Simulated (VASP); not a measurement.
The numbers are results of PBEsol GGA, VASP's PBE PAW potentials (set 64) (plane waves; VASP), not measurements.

Input for VASP

### POSCAR
```
TiO2
1
    5.1491200000     0.0000000000     0.0000000000
    0.0000000000     9.1942000000     0.0000000000
    0.0000000000     0.0000000000     5.4591200000
Ti O
8 16
Direct
  0.1423510000   0.3665060000   0.4026470000
  0.8659300000   0.6265910000   0.5977100000
  0.3600920000   0.6290700000   0.9051120000
  0.6403650000   0.3715200000   0.0994500000
  0.6379780000   0.1293730000   0.6013820000
  0.3565320000   0.8702890000   0.4072720000
  0.8599340000   0.8720910000   0.0941340000
  0.1399270000   0.1276240000   0.9054730000
  0.4656120000   0.2699590000   0.3947180000
  0.5299070000   0.7319440000   0.6046940000
  0.0377920000   0.7321540000   0.8837930000
  0.9587940000   0.2714040000   0.1089570000
  0.9660240000   0.2337130000   0.6061080000
  0.0319370000   0.7674470000   0.3886120000
  0.5378900000   0.7675260000   0.1103240000
  0.4683300000   0.2297130000   0.8866210000
  0.8191440000   0.0077430000   0.8517210000
  0.1861550000   0.9904990000   0.1487460000
  0.6871740000   0.9878360000   0.3527730000
  0.3073460000   0.0090040000   0.6471190000
  0.3199270000   0.4897270000   0.1481840000
  0.6808930000   0.5138800000   0.8496540000
  0.1846630000   0.5126200000   0.6487440000
  0.8153020000   0.4917660000   0.3560530000
```

File KPOINTS:
```
Automatic mesh
0
Gamma
5 3 5
0 0 0
```

INCAR:
```
# general
SYSTEM =TiO2
PREC   =Accurate
ENCUT  =400
LREAL  =Auto
LASPH  =.True.

# electronic loop
EDIFF  =1E-6
NELM   =100
ALGO   =Normal
LMAXMIX=4

# smearing
ISMEAR =0
SIGMA  =0.01

# functional
GGA    =PS

# ions
ISIF   =2

# output
LWAVE  =.False.
LCHARG =.False.
```

POTCAR, in this order: Ti_sv O (PBE.64 set). Program: vasp_std.

What VASP printed:

### OSZICAR
```
       N       E                     dE             d eps       ncg     rms          rms(c)
DAV:   1     0.288356398888E+04    0.28836E+04   -0.80623E+04  8740   0.168E+03
DAV:   2     0.367972946726E+03   -0.25156E+04   -0.23989E+04  8748   0.564E+02
DAV:   3    -0.235107930122E+03   -0.60308E+03   -0.58488E+03 10420   0.245E+02
DAV:   4    -0.285696294780E+03   -0.50588E+02   -0.50444E+02 12432   0.785E+01
DAV:   5    -0.289169137023E+03   -0.34728E+01   -0.34715E+01 13840   0.163E+01    0.650E+01
DAV:   6    -0.226535842229E+03    0.62633E+02   -0.40974E+02 12054   0.100E+02    0.256E+01
DAV:   7    -0.225482878770E+03    0.10530E+01   -0.65329E+01 12552   0.315E+01    0.158E+01
DAV:   8    -0.225422073623E+03    0.60805E-01   -0.15749E+01 12081   0.197E+01    0.814E+00
DAV:   9    -0.224728592176E+03    0.69348E+00   -0.72402E+00 12078   0.130E+01    0.266E+00
DAV:  10    -0.224724159338E+03    0.44328E-02   -0.38443E-01 12882   0.438E+00    0.170E+00
DAV:  11    -0.224709803064E+03    0.14356E-01   -0.27458E-01 12786   0.218E+00    0.381E-01
DAV:  12    -0.224709112240E+03    0.69082E-03   -0.24900E-02 12666   0.634E-01    0.143E-01
DAV:  13    -0.224709248198E+03   -0.13596E-03   -0.18599E-03 12525   0.199E-01    0.105E-01
DAV:  14    -0.224709143017E+03    0.10518E-03   -0.11191E-03 13114   0.154E-01    0.405E-02
DAV:  15    -0.224709129878E+03    0.13139E-04   -0.12886E-04 12656   0.723E-02    0.173E-02
DAV:  16    -0.224709130694E+03   -0.81625E-06   -0.75966E-05 12816   0.402E-02    0.133E-02
DAV:  17    -0.224709130360E+03    0.33408E-06   -0.15353E-05 11760   0.191E-02    0.452E-03
DAV:  18    -0.224709130780E+03   -0.42010E-06   -0.17515E-06  5704   0.758E-03
   1 F= -.22470913E+03 E0= -.22470913E+03  d E =-.128828E-24
```

**OUTCAR**
```
------------------------ aborting loop because EDIFF is reached ----------------------------------------
  FORCE on cell =-STRESS in cart. coord.  units (eV):
  Direction    XX          YY          ZZ          XY          YZ          ZX
  --------------------------------------------------------------------------------------
  Total      -14.4845551    -14.0231173    -13.2263532     -0.9322539     -1.0220278      0.6308568
  in kB      -89.7937567    -86.9331762    -81.9938155     -5.7792994     -6.3358327      3.9108557
  external PRESSURE =     -86.2402494 kB  Pullay stress =       0.0000000 kB
  volume of cell :      258.45
      direct lattice vectors                 reciprocal lattice vectors
     5.149120000  0.000000000  0.000000000     0.194207942  0.000000000  0.000000000
     0.000000000  9.194200000  0.000000000     0.000000000  0.108764221  0.000000000
     0.000000000  0.000000000  5.459120000     0.000000000  0.000000000  0.183179707
 POSITION                                       TOTAL-FORCE (eV/Angst)
 -----------------------------------------------------------------------------------
      0.73298      3.36973      2.19810        -0.262788      1.115289      0.224758
      4.45878      5.76100      3.26297        -0.307506      0.475190      0.064298
      1.85416      5.78380      4.94112         0.167566      0.319734     -0.223651
      3.29732      3.41583      0.54291        -0.173458      0.878780     -0.284650
      3.28503      1.18948      3.28302         0.207428     -0.583746     -0.452264
      1.83583      8.00161      2.22335         0.374254     -0.681731     -0.105337
      4.42790      8.01818      0.51389        -0.166510     -0.868835      0.572375
      0.72050      1.17340      4.94309         0.140142     -0.203971     -0.005149
      2.39749      2.48206      2.15481         0.115359     -0.079979     -0.230208
      2.72855      6.72964      3.30110         0.230437     -0.141995      0.190725
      0.19460      6.73157      4.82473        -0.086178      0.159743      0.423132
      4.93695      2.49534      0.59481         0.547919     -0.278333     -0.079129
      4.97417      2.14880      3.30882        -0.364792     -0.551254      0.326254
      0.16445      7.05606      2.12148         0.285476      0.381766     -0.229409
      2.76966      7.05679      0.60227         0.018690      0.291788     -0.121858
      2.41149      2.11203      4.84017        -0.232343     -0.086779      0.263768
      4.21787      0.07119      4.64965        -0.150108      0.777038     -0.479609
      0.95853      9.10685      0.81202        -0.102570      0.285600     -0.283819
      3.53834      9.08236      1.92583        -0.307138      0.505288      0.419641
      1.58256      0.08278      3.53270         0.312136      0.627647      0.309172
      1.64734      4.50265      0.80895        -0.234659     -0.391944      0.253676
      3.50600      4.72472      4.63836         0.080310     -0.605894      0.487918
      0.95085      4.71313      3.54157        -0.056302     -0.587962     -0.373131
      4.19809      4.52139      1.94374        -0.035365     -0.755437     -0.667503
 -----------------------------------------------------------------------------------
    total drift:                                0.001080     -0.001226     -0.000470
  FREE ENERGIE OF THE ION-ELECTRON SYSTEM (eV)
  ---------------------------------------------------
  free  energy   TOTEN  =      -224.7091307800 eV

  energy  without entropy=     -224.7091307800  energy(sigma->0) =     -224.70913078
```
(Selected blocks of OUTCAR.)

At this cut-off the stress carries a Pulay error, which pulls relaxed volumes low.

The structure comes from a computed database's TiO2 entry, brookite (Pbca before the atoms were displaced). The cell was not relaxed at this level, atoms are displaced from their ideal sites.
